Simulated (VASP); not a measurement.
Runs of VASP 6.6.1 on AlBiH2. The cell holds a slab with vacuum, 8 atoms: a = 4.571 Å, b = 4.571 Å, c = 25.892 Å, α = 90.00°, β = 90.00°, γ = 120.00°. The cell was built by a generator and needn't be a form met in nature.

| cell | gap on the mesh (eV) | largest force (eV/Å) |
| --- | --- | --- |
| upper layer slid by (4/9, 8/9) of the cell | 0.39 | 0.03 |
| upper layer slid by (0/9, 0/9) of the cell | (a) | 0.02 |
| upper layer slid by (2/9, 6/9) of the cell | 0.39 | 0.03 |
| upper layer slid by (1/9, 2/9) of the cell | 0.32 | 0.02 |

Alike in all rows: task single point; level PBE+D3(BJ); potentials or basis VASP PAW PBE potentials, release 64 (Al, Bi_d, H); no spin polarisation; k mesh 6 × 6 × 1; cutoff (eV) 520; smearing gaussian 0.05 eV.

Q: Fill in the values left out.

A: (a) 0.28.

Caveats: spin-orbit coupling is left out, which as a rule narrows the gap of such compounds by several tenths of an eV.

A k mesh can miss the band edges, and the runs leave out spin-orbit coupling on Bi.

Run times: 4 timed runs behind this (PBE+D3(BJ) single point; inputs of 8 atoms) needed 2.3 to 5.8 min of wall time each, on one MPI rank of AMD EPYC 9R45 (Zen 5). Launch command: `mpirun -np 1 vasp_std > vasp.out`. The hosts were shared with other jobs, which can slow a run.
